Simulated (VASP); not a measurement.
Level of theory: SCAN meta-GGA, VASP's PBE PAW potentials (set 64) (plane waves; VASP).

VASP ran on this input.

**INCAR**
```
# general
SYSTEM =SnS2
PREC   =Accurate
ENCUT  =520
LREAL  =.FALSE.
LASPH  =.TRUE.

# electronic loop
EDIFF  =1E-7
NELM   =100
ALGO   =Normal
LMAXMIX=4
LMIXTAU=.TRUE.

# smearing
ISMEAR =0
SIGMA  =0.05

# functional
METAGGA=SCAN

# ions
IBRION =2
NSW    =30
ISIF   =4
EDIFFG =-0.01

# output
LWAVE  =.FALSE.
LCHARG =.FALSE.
```

File POSCAR:
```
SnS2
1
    1.8170839227    -3.1472819539     0.0000000000
    1.8170839227     3.1472819539     0.0000000000
    0.0000000000     0.0000000000     6.0905498959
Sn S
1 2
Direct
  0.0000000000   0.0000000000   0.0000000000
  0.3333330000   0.6666670000   0.2369148917
  0.6666670000   0.3333330000   0.7630851083
```

**KPOINTS**
```
kpoints
0
G
  7 7 4
0 0 0
```

POTCAR, in this order: Sn_d S (PBE.64 set). Program: vasp_std.

Question: What will the output report for the number of irreducible k-points (NKPTS), largest plane-wave count, number of space-group operations, FFT grid (NGX, NGY, NGZ)?

Answer: 
The number of irreducible k-points (NKPTS) is 28 and the largest plane-wave count is 1888. The number of space-group operations is 12 and the FFT grid (NGX, NGY, NGZ) is 28 × 28 × 48.

The compound is SnS2 in the 1T layered structure. This cell is one point of a volume scan, at 0.97 of the reference volume. Symmetry was kept, so distortions that lower it aren't found.
